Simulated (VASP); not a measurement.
# Ni(111) over its thickness, part 4 of 8

Aim: follow surface energy, work function and relaxation of Ni(111) with the number of layers.

VASP 6.6.1, plane waves and PAW; the level of theory is named at each step.

Still holding for the runs below: The magnetic state follows from one typed start and may not be the lowest.

So far. Step 6 (Surface relaxation, layers 5): The run ended after 8 ionic steps, 0.004 eV below its first step, once the forces on the free atoms met EDIFFG = -0.01. Step 7 (The vacuum level, layers 5): The vacuum level lies 5.03 eV above the Fermi level at the upper face; both faces agree, as the slab has next to no dipole.

## Step 8: Surface relaxation, layers 6

Level of this step: PBE, spin-polarised from a ferromagnetic start; plane waves and PAW (Ni) (VASP).

System of this step: Ni(111). The cell holds 6 atoms: 6 Ni. Its edges and angles: a = 2.486 Å, b = 2.486 Å, c = 25.150 Å, α = 90.0°, β = 90.0°, γ = 60.0°. It derives from Ni. 6 layers of fcc Ni, cut at this functional's lattice. Vacuum lies along c.

File INCAR:

```
SYSTEM = Ni
PREC = Normal
ENCUT = 320
EDIFF = 1E-06
NELM = 120
ISMEAR = 1
SIGMA = 0.15
LREAL = .FALSE.
ALGO = Fast
GGA = PE
NBANDS = 44
ISPIN = 2
MAGMOM = 1 1 1 1 1 1
LASPH = .TRUE.
LMAXMIX = 4
LORBIT = 11
LWAVE = .FALSE.
LCHARG = .FALSE.
KPAR = 4
IBRION = 2
NSW = 50
ISIF = 2
EDIFFG = -0.01
POTIM = 0.4
MAXMIX = 40
```

File POSCAR:

```
Ni
1.0
    2.4861695742      0.0000000000      0.0000000000
    1.2430847871      2.1530860094      0.0000000000
    0.0000000000      0.0000000000     25.1497447847
Ni
6
Direct
    0.3333333300      0.3333333300      0.2982137600
    0.6666666700      0.6666666700      0.3789282600
    0.0000000000      0.0000000000      0.4596427500
    0.3333333300      0.3333333300      0.5403572500
    0.6666666700      0.6666666700      0.6210717400
    0.0000000000      0.0000000000      0.7017862400
```

File KPOINTS:

```
Automatic mesh
0
Gamma
15 15 1
0 0 0
```

PAW data sets: Ni (PBE family, release 64).

Command:

```bash
$ mpirun -np 4 vasp_std
```

The log of the run:

```text
[banner, memory and clock lines left out]
running    4 mpi-ranks, on    1 nodes
[...]
LDA part: xc-table for (Slater+PW92), standard interpolation
 POSCAR, INCAR and KPOINTS ok, starting setup
[...]
entering main loop
       N       E                     dE             d eps       ncg     rms          rms(c)
DAV:   1     0.362706057286E+03    0.36271E+03   -0.20649E+04  4760   0.117E+03
DAV:   2    -0.905667519527E+01   -0.37176E+03   -0.35020E+03  4776   0.286E+02
DAV:   3    -0.369621796802E+02   -0.27906E+02   -0.26271E+02  5084   0.106E+02
DAV:   4    -0.373816210671E+02   -0.41944E+00   -0.41882E+00  5232   0.148E+01
[...]
RMM:  35    -0.315912142592E+02   -0.71230E-05   -0.42729E-07  2915   0.396E-03    0.223E-03
RMM:  36    -0.315912155088E+02   -0.12497E-05   -0.83369E-08  2734   0.199E-03    0.163E-03
RMM:  37    -0.315912159620E+02   -0.45319E-06   -0.18515E-08  1842   0.111E-03
   1 F= -.31591216E+02 E0= -.31589867E+02  d E =-.315912E+02  mag=     3.9352
[... from here on, the cycles between the ionic steps are left out ...]
   2 F= -.31593750E+02 E0= -.31592435E+02  d E =-.253453E-02  mag=     3.9399
   3 F= -.31594992E+02 E0= -.31593730E+02  d E =-.377592E-02  mag=     3.9457
   4 F= -.31595006E+02 E0= -.31593750E+02  d E =-.378972E-02  mag=     3.9463
   5 F= -.31595157E+02 E0= -.31593921E+02  d E =-.151384E-03  mag=     3.9453
   6 F= -.31595185E+02 E0= -.31593961E+02  d E =-.179410E-03  mag=     3.9447
   7 F= -.31595184E+02 E0= -.31593957E+02  d E =-.178121E-03  mag=     3.9448
   8 F= -.31595185E+02 E0= -.31593960E+02  d E =-.179325E-03  mag=     3.9448
   9 F= -.31595213E+02 E0= -.31593991E+02  d E =-.279051E-04  mag=     3.9454
  10 F= -.31595327E+02 E0= -.31594110E+02  d E =-.141604E-03  mag=     3.9451
[...]
reached required accuracy - stopping structural energy minimisation
```

The job ended after 3.6 min (4 MPI ranks of Intel Xeon Platinum 8488C (Sapphire Rapids), shared host; peak memory 0.92 GiB; 14 min of CPU time).

From OUTCAR (step 8):

```text
  Total       -1.4125927     -1.4125927     -0.2616766      0.0000000      0.0000000      0.0000000
  in kB      -16.8113212    -16.8113212     -3.1142231      0.0000000      0.0000000      0.0000000
  external PRESSURE =     -12.2456219 kB  Pullay stress =       0.0000000 kB

 POSITION                                       TOTAL-FORCE (eV/Angst)
 -----------------------------------------------------------------------------------
      1.24308      0.71770      7.51803        -0.000000     -0.000000      0.008390
      2.48617      1.43539      9.52137         0.000000     -0.000000      0.007405
      0.00000      0.00000     11.55462        -0.000000      0.000000      0.006009
      1.24308      0.71770     13.59513         0.000000     -0.000000     -0.006009
      2.48617      1.43539     15.62837         0.000000      0.000000     -0.007405
      1.24308      2.15309     17.63172         0.000000      0.000000     -0.008390
 -----------------------------------------------------------------------------------
    total drift:                                0.000000      0.000000      0.000002

  FREE ENERGIE OF THE ION-ELECTRON SYSTEM (eV)
  ---------------------------------------------------
  free  energy   TOTEN  =       -31.5953266095 eV

  energy  without entropy=      -31.5916758729  energy(sigma->0) =      -31.59410970

 magnetization (x)
# of ion       s       p       d       tot
------------------------------------------
    1       -0.005  -0.025   0.713   0.683
    2       -0.007  -0.027   0.722   0.688
    3       -0.007  -0.028   0.684   0.649
    4       -0.007  -0.028   0.684   0.649
    5       -0.007  -0.027   0.722   0.688
    6       -0.005  -0.025   0.713   0.683
--------------------------------------------------
tot         -0.039  -0.159   4.237   4.039

[... 1 part as in an earlier step ...]

[... 3 further parts left out ...]
[key lines of the parts left out:]
E-fermi :   2.0220
```

Relaxation path:

```csv
step,energy less that of the first step (eV),largest force (eV/Å)
1,0.0000,0.1421
2,-0.0025,0.0889
3,-0.0038,0.0360
4,-0.0038,0.0354
5,-0.0039,0.0152
6,-0.0040,0.0152
7,-0.0040,0.0140
8,-0.0040,0.0123
9,-0.0040,0.0104
10,-0.0041,0.0084
```

The atoms that moved most (Å):

```
atom     dx     dy      dz  length
 Ni1  0.000  0.000   0.018   0.018
 Ni6  0.000  0.000  -0.018   0.018
 Ni5  0.000  0.000   0.009   0.009
 Ni2  0.000  0.000  -0.009   0.009
 Ni4  0.000  0.000   0.005   0.005
 Ni3  0.000  0.000  -0.005   0.005
```

The relaxed structure:

```xyz
6
Lattice="2.4862 0.0000 0.0000 1.2431 2.1531 0.0000 0.0000 0.0000 25.1497" Properties=species:S:1:pos:R:3
Ni    1.2431    0.7177    7.5180
Ni    2.4862    1.4354    9.5214
Ni    0.0000    0.0000   11.5546
Ni    1.2431    0.7177   13.5951
Ni    2.4862    1.4354   15.6284
Ni    0.0000    0.0000   17.6317
```

The run ended after 10 ionic steps, 0.004 eV below its first step, once the forces on the free atoms met EDIFFG = -0.01.

## Step 9: The vacuum level, layers 6

INCAR: that of step 8 with these lines changed.

```diff
@@ -19,7 +19,6 @@
 KPAR = 4
-IBRION = 2
-NSW = 50
-ISIF = 2
-EDIFFG = -0.01
-POTIM = 0.4
-MAXMIX = 40
+IDIPOL = 3
+LDIPOL = .TRUE.
+DIPOL = 0.5 0.5 0.5
+LVHAR = .TRUE.
+LVACPOTAV = .TRUE.
```

File POSCAR:

```
Ni
1.0
    2.4861695742      0.0000000000      0.0000000000
    1.2430847871      2.1530860094      0.0000000000
    0.0000000000      0.0000000000     25.1497447847
Ni
6
Direct
    0.3333333300      0.3333333300      0.2989305740
    0.6666666700      0.6666666700      0.3785873341
    0.0000000000      0.0000000000      0.4594326953
    0.3333333300      0.3333333300      0.5405673047
    0.6666666700      0.6666666700      0.6214126659
    0.0000000000      0.0000000000      0.7010694260
```

KPOINTS is that of step 8.

Command:

```bash
$ mpirun -np 4 vasp_std
```

The log of the run:

```text
[... set-up lines as in an earlier step ...]
 entering main loop
       N       E                     dE             d eps       ncg     rms          rms(c)
DAV:   1     0.363209300245E+03    0.36321E+03   -0.20657E+04  4752   0.117E+03
DAV:   2    -0.902234035319E+01   -0.37223E+03   -0.35078E+03  4772   0.286E+02
DAV:   3    -0.369617537286E+02   -0.27939E+02   -0.26284E+02  5080   0.106E+02
DAV:   4    -0.373808909152E+02   -0.41914E+00   -0.41852E+00  5184   0.148E+01
[...]
RMM:  37    -0.315953254151E+02   -0.47229E-05   -0.28701E-07  3567   0.352E-03    0.191E-03
RMM:  38    -0.315953266614E+02   -0.12463E-05   -0.13807E-07  3507   0.264E-03    0.115E-03
RMM:  39    -0.315953268725E+02   -0.21109E-06   -0.38336E-08  3139   0.163E-03
 [... a notice as in an earlier step ...]

   1 F= -.31595327E+02 E0= -.31594110E+02  d E =-.365177E-02  mag=     3.9451
```

It took 96 s on 4 MPI ranks; peak memory 0.91 GiB.

From OUTCAR (step 9):

```text
  Total       -1.4168689     -1.4168689     -0.2655565      0.0000000      0.0000000      0.0000000
  in kB      -16.8622118    -16.8622118     -3.1603976      0.0000000      0.0000000      0.0000000
  external PRESSURE =     -12.2949404 kB  Pullay stress =       0.0000000 kB

 POSITION                                       TOTAL-FORCE (eV/Angst)
 -----------------------------------------------------------------------------------
      1.24308      0.71770      7.51803        -0.000000      0.000000      0.008625
      2.48617      1.43539      9.52137        -0.000000      0.000000      0.007306
      0.00000      0.00000     11.55462        -0.000000      0.000000      0.006081
      1.24308      0.71770     13.59513        -0.000000     -0.000000     -0.006081
      2.48617      1.43539     15.62837         0.000000     -0.000000     -0.007306
      0.00000      0.00000     17.63172         0.000000     -0.000000     -0.008625
 -----------------------------------------------------------------------------------
    total drift:                                0.000000      0.000000      0.000002

  FREE ENERGIE OF THE ION-ELECTRON SYSTEM (eV)
  ---------------------------------------------------
  free  energy   TOTEN  =       -31.5953268725 eV

  energy  without entropy=      -31.5916751016  energy(sigma->0) =      -31.59410962

[... 3 parts as in an earlier step ...]

[... 1 further part left out ...]
[key lines of the parts left out:]
E-fermi :   2.0219
```

The vacuum level lies 5.03 eV above the Fermi level at the upper face; both faces agree, as the slab has next to no dipole.

The program found no field-free point at its default tolerance, and its printed vacuum level lies off the flat part of the planar average, by -0.01 eV at the upper face; the levels here are read from the flat part.

## Step 10: Surface relaxation, layers 7

System of this step: Ni(111). The cell holds 7 atoms: 7 Ni. Its edges and angles: a = 2.486 Å, b = 2.486 Å, c = 27.180 Å, α = 90.0°, β = 90.0°, γ = 60.0°. It derives from Ni. 7 layers of fcc Ni, cut at this functional's lattice. Vacuum lies along c.

File INCAR:

```
SYSTEM = Ni
PREC = Normal
ENCUT = 320
EDIFF = 1E-06
NELM = 120
ISMEAR = 1
SIGMA = 0.15
LREAL = .FALSE.
ALGO = Fast
GGA = PE
NBANDS = 51
ISPIN = 2
MAGMOM = 1 1 1 1 1 1 1
LASPH = .TRUE.
LMAXMIX = 4
LORBIT = 11
LWAVE = .FALSE.
LCHARG = .FALSE.
KPAR = 4
IBRION = 2
NSW = 50
ISIF = 2
EDIFFG = -0.01
POTIM = 0.4
MAXMIX = 40
```

File POSCAR:

```
Ni
1.0
    2.4861695742      0.0000000000      0.0000000000
    1.2430847871      2.1530860094      0.0000000000
    0.0000000000      0.0000000000     27.1796937417
Ni
7
Direct
    0.0000000000      0.0000000000      0.2759413000
    0.3333333300      0.3333333300      0.3506275300
    0.6666666700      0.6666666700      0.4253137700
    0.0000000000      0.0000000000      0.5000000000
    0.3333333300      0.3333333300      0.5746862300
    0.6666666700      0.6666666700      0.6493724700
    0.0000000000      0.0000000000      0.7240587000
```

KPOINTS is that of step 9.

Command:

```bash
$ mpirun -np 4 vasp_std
```

The log of the run:

```text
[banner, memory and clock lines left out]
running    4 mpi-ranks, on    1 nodes
[...]
LDA part: xc-table for (Slater+PW92), standard interpolation
 POSCAR, INCAR and KPOINTS ok, starting setup
[...]
entering main loop
       N       E                     dE             d eps       ncg     rms          rms(c)
DAV:   1     0.434407967797E+03    0.43441E+03   -0.23713E+04  5540   0.119E+03
DAV:   2    -0.720953187252E+01   -0.44162E+03   -0.41687E+03  5511   0.293E+02
DAV:   3    -0.432586680156E+02   -0.36049E+02   -0.33605E+02  5902   0.112E+02
DAV:   4    -0.438783453560E+02   -0.61968E+00   -0.61839E+00  5965   0.167E+01
[...]
RMM:  41    -0.370845427015E+02   -0.20102E-05   -0.86879E-08  3171   0.190E-03    0.303E-03
RMM:  42    -0.370845439876E+02   -0.12861E-05   -0.79823E-08  3171   0.185E-03    0.159E-03
RMM:  43    -0.370845446042E+02   -0.61668E-06   -0.66063E-08  2933   0.187E-03
   1 F= -.37084545E+02 E0= -.37083436E+02  d E =-.370845E+02  mag=     4.6456
[... from here on, the cycles between the ionic steps are left out ...]
   2 F= -.37087302E+02 E0= -.37086272E+02  d E =-.275784E-02  mag=     4.6459
   3 F= -.37088688E+02 E0= -.37087767E+02  d E =-.414345E-02  mag=     4.6464
   4 F= -.37088696E+02 E0= -.37087783E+02  d E =-.415186E-02  mag=     4.6465
   5 F= -.37089039E+02 E0= -.37088168E+02  d E =-.342505E-03  mag=     4.6463
   6 F= -.37089158E+02 E0= -.37088333E+02  d E =-.462011E-03  mag=     4.6463
   7 F= -.37089158E+02 E0= -.37088329E+02  d E =-.461432E-03  mag=     4.6463
   8 F= -.37089159E+02 E0= -.37088331E+02  d E =-.462055E-03  mag=     4.6463
   9 F= -.37089210E+02 E0= -.37088385E+02  d E =-.510570E-04  mag=     4.6463
  10 F= -.37089339E+02 E0= -.37088523E+02  d E =-.180242E-03  mag=     4.6461
[...]
reached required accuracy - stopping structural energy minimisation
```

The job ended after 4.4 min (4 MPI ranks; peak memory 1 GiB).

From OUTCAR (step 10):

```text
  Total       -1.3326478     -1.3326478     -0.1473310      0.0000000      0.0000000     -0.0000000
  in kB      -14.6753776    -14.6753776     -1.6224379      0.0000000      0.0000000     -0.0000000
  external PRESSURE =     -10.3243977 kB  Pullay stress =       0.0000000 kB

 POSITION                                       TOTAL-FORCE (eV/Angst)
 -----------------------------------------------------------------------------------
      1.24308      2.15309      7.52203         0.000000     -0.000000      0.006535
      1.24308      0.71770      9.52374        -0.000000      0.000000      0.007635
      2.48617      1.43539     11.55334        -0.000000     -0.000000      0.008496
      1.24308      2.15309     13.58985         0.000000     -0.000000      0.000000
      1.24308      0.71770     15.62636         0.000000     -0.000000     -0.008496
      2.48617      1.43539     17.65595        -0.000000     -0.000000     -0.007635
      0.00000      0.00000     19.65766        -0.000000     -0.000000     -0.006535
 -----------------------------------------------------------------------------------
    total drift:                                0.000000      0.000000      0.000000

  FREE ENERGIE OF THE ION-ELECTRON SYSTEM (eV)
  ---------------------------------------------------
  free  energy   TOTEN  =       -37.0893387569 eV

  energy  without entropy=      -37.0868927179  energy(sigma->0) =      -37.08852341

 magnetization (x)
# of ion       s       p       d       tot
------------------------------------------
    1       -0.005  -0.024   0.731   0.703
    2       -0.007  -0.026   0.730   0.697
    3       -0.006  -0.026   0.683   0.651
    4       -0.007  -0.026   0.678   0.645
    5       -0.006  -0.026   0.683   0.651
    6       -0.007  -0.026   0.730   0.697
    7       -0.005  -0.024   0.731   0.703
--------------------------------------------------
tot         -0.042  -0.179   4.967   4.746

[... 1 part as in an earlier step ...]

[... 3 further parts left out ...]
[key lines of the parts left out:]
E-fermi :   2.5766
```

The steps of the relaxation:

| step | energy less that of the first step (eV) | largest force (eV/Å) |
| --- | --- | --- |
| 1 | 0.0000 | 0.1617 |
| 2 | -0.0028 | 0.1041 |
| 3 | -0.0041 | 0.0501 |
| 4 | -0.0042 | 0.0505 |
| 5 | -0.0045 | 0.0253 |
| 6 | -0.0046 | 0.0161 |
| 7 | -0.0046 | 0.0136 |
| 8 | -0.0046 | 0.0142 |
| 9 | -0.0047 | 0.0122 |
| 10 | -0.0048 | 0.0085 |

The atoms that moved most (Å):

| atom | dx | dy | dz | length |
| --- | --- | --- | --- | --- |
| Ni7 | 0.000 | 0.000 | -0.022 | 0.022 |
| Ni1 | 0.000 | 0.000 | 0.022 | 0.022 |
| Ni5 | 0.000 | 0.000 | 0.007 | 0.007 |
| Ni3 | 0.000 | 0.000 | -0.007 | 0.007 |
| Ni6 | 0.000 | 0.000 | 0.006 | 0.006 |
| Ni2 | 0.000 | 0.000 | -0.006 | 0.006 |

Final coordinates:

```cif
data_structure
_symmetry_space_group_name_H-M 'P 1'
_symmetry_Int_Tables_number 1
_cell_length_a 2.4862
_cell_length_b 2.4862
_cell_length_c 27.1797
_cell_angle_alpha 90.000
_cell_angle_beta 90.000
_cell_angle_gamma 60.000
_cell_volume 145.49
loop_
_atom_site_label
_atom_site_type_symbol
_atom_site_fract_x
_atom_site_fract_y
_atom_site_fract_z
_atom_site_occupancy
Ni1 Ni 0.00000 0.00000 0.27675 1
Ni2 Ni 0.33333 0.33333 0.35040 1
Ni3 Ni 0.66667 0.66667 0.42507 1
Ni4 Ni 0.00000 0.00000 0.50000 1
Ni5 Ni 0.33333 0.33333 0.57493 1
Ni6 Ni 0.66667 0.66667 0.64960 1
Ni7 Ni 0.00000 0.00000 0.72325 1
```

Spin moment in the PAW sphere by atom:

```csv
atom,spin moment in the PAW sphere (μB)
Ni1,0.703
Ni2,0.697
Ni3,0.651
Ni4,0.645
Ni5,0.651
Ni6,0.697
Ni7,0.703
```

The run ended after 10 ionic steps, 0.005 eV below its first step, once the forces on the free atoms met EDIFFG = -0.01.

## Step 11: The vacuum level, layers 7

INCAR: that of step 10 with these lines changed.

```diff
@@ -19,7 +19,6 @@
 KPAR = 4
-IBRION = 2
-NSW = 50
-ISIF = 2
-EDIFFG = -0.01
-POTIM = 0.4
-MAXMIX = 40
+IDIPOL = 3
+LDIPOL = .TRUE.
+DIPOL = 0.5 0.5 0.5
+LVHAR = .TRUE.
+LVACPOTAV = .TRUE.
```

File POSCAR:

```
Ni
1.0
    2.4861695742      0.0000000000      0.0000000000
    1.2430847871      2.1530860094      0.0000000000
    0.0000000000      0.0000000000     27.1796937417
Ni
7
Direct
    0.0000000000      0.0000000000      0.2767519091
    0.3333333300      0.3333333300      0.3503992240
    0.6666666700      0.6666666700      0.4250724299
    0.0000000000      0.0000000000      0.5000000000
    0.3333333300      0.3333333300      0.5749275701
    0.6666666700      0.6666666700      0.6496007760
    0.0000000000      0.0000000000      0.7232480909
```

KPOINTS is that of step 10.

Command:

```bash
$ mpirun -np 4 vasp_std
```

The log of the run:

```text
[... set-up lines as in an earlier step ...]
 entering main loop
       N       E                     dE             d eps       ncg     rms          rms(c)
DAV:   1     0.434557417492E+03    0.43456E+03   -0.23735E+04  5556   0.119E+03
DAV:   2    -0.717299239715E+01   -0.44173E+03   -0.41692E+03  5511   0.293E+02
DAV:   3    -0.432644425971E+02   -0.36091E+02   -0.33670E+02  5900   0.112E+02
DAV:   4    -0.438772657125E+02   -0.61282E+00   -0.61159E+00  5954   0.167E+01
[...]
RMM:  41    -0.370893378276E+02   -0.26512E-05   -0.77049E-08  3884   0.182E-03    0.474E-03
RMM:  42    -0.370893388549E+02   -0.10273E-05   -0.80607E-08  3894   0.199E-03    0.314E-03
RMM:  43    -0.370893392621E+02   -0.40717E-06   -0.31713E-08  3327   0.130E-03
 [... a notice as in an earlier step ...]

   1 F= -.37089339E+02 E0= -.37088527E+02  d E =-.243669E-02  mag=     4.6460
```

Elapsed: 1.8 min, on 4 MPI ranks; peak memory 1 GiB; 6.9 min of CPU time.

From OUTCAR (step 11):

```text
  Total       -1.3470878     -1.3470878     -0.1585265     -0.0000000     -0.0000000      0.0000000
  in kB      -14.8343941    -14.8343941     -1.7457247     -0.0000000     -0.0000000      0.0000000
  external PRESSURE =     -10.4715043 kB  Pullay stress =       0.0000000 kB

 POSITION                                       TOTAL-FORCE (eV/Angst)
 -----------------------------------------------------------------------------------
      0.00000      0.00000      7.52203        -0.000000      0.000000      0.007236
      1.24308      0.71770      9.52374         0.000000      0.000000      0.008451
      2.48617      1.43539     11.55334        -0.000000     -0.000000      0.009177
      0.00000      0.00000     13.58985        -0.000000     -0.000000      0.000000
      1.24308      0.71770     15.62636         0.000000     -0.000000     -0.009177
      2.48617      1.43539     17.65595        -0.000000     -0.000000     -0.008451
      0.00000      0.00000     19.65766         0.000000     -0.000000     -0.007236
 -----------------------------------------------------------------------------------
    total drift:                                0.000000      0.000000      0.000000

  FREE ENERGIE OF THE ION-ELECTRON SYSTEM (eV)
  ---------------------------------------------------
  free  energy   TOTEN  =       -37.0893392621 eV

  energy  without entropy=      -37.0869025753  energy(sigma->0) =      -37.08852703

 magnetization (x)
# of ion       s       p       d       tot
------------------------------------------
    1       -0.005  -0.024   0.731   0.703
    2       -0.007  -0.026   0.730   0.697
    3       -0.006  -0.026   0.684   0.651
    4       -0.007  -0.026   0.678   0.645
    5       -0.006  -0.026   0.684   0.651
    6       -0.007  -0.026   0.730   0.697
    7       -0.005  -0.024   0.731   0.703
--------------------------------------------------
tot         -0.042  -0.179   4.967   4.746

[... 2 parts as in an earlier step ...]

[... 1 further part left out ...]
[key lines of the parts left out:]
E-fermi :   2.5758
```

The planar average of the electrostatic potential oscillates, so the rows of the table below give means over windows of 2.04 Å about each position, cut where the curve ends. Its maxima inside the range that stand out by 2 % of the span (Å: eV): 8.5: -0.387, 10.5: -0.244, 12.6: -0.163, 14.6: -0.163, 16.6: -0.244, 18.7: -0.387. Its minima: 7.5: -20.6, 9.5: -20.9, 11.6: -20.9, 13.6: -20.9, 15.6: -20.9, 17.7: -20.9, 19.7: -20.6.

Zero at the Fermi level. Planar average of the electrostatic potential against height; means over each step:

| height (Å) | planar average of the electrostatic potential (eV) |
| --- | --- |
| 1.02 | 5.03 |
| 3.06 | 5.03 |
| 5.10 | 4.80 |
| 7.14 | -8.22 |
| 9.18 | -9.50 |
| 11.22 | -9.40 |
| 13.26 | -9.35 |
| 15.30 | -9.37 |
| 17.34 | -9.43 |
| 19.38 | -9.32 |
| 21.42 | 3.75 |
| 23.46 | 5.02 |
| 25.50 | 5.03 |

The vacuum level lies 5.02 eV above the Fermi level at the upper face; both faces agree, as the slab has next to no dipole.

The program found no field-free point at its default tolerance, but its printed level agrees with the flat part of the planar average.

(Continued in part 5 of 8.)

[Lines on the potential files, build, host, timing and source positions are cut from VASP's logs without a mark.]

[Logs are printed without paths, hosts, clocks, repeated set-up lines and the standing remarks that a program may print on its own settings, such as how far it seeks lower states.]

[Hosts, paths, dates, database ids (printed as entryN), source tags and the programs' standing remarks are cut or masked in the printed files.]

[Runs that stopped without an error message from VASP are left out.]

[In band tables of VASP the shares of atoms and orbitals are scaled to a sum of 1 inside the atoms' spheres.]
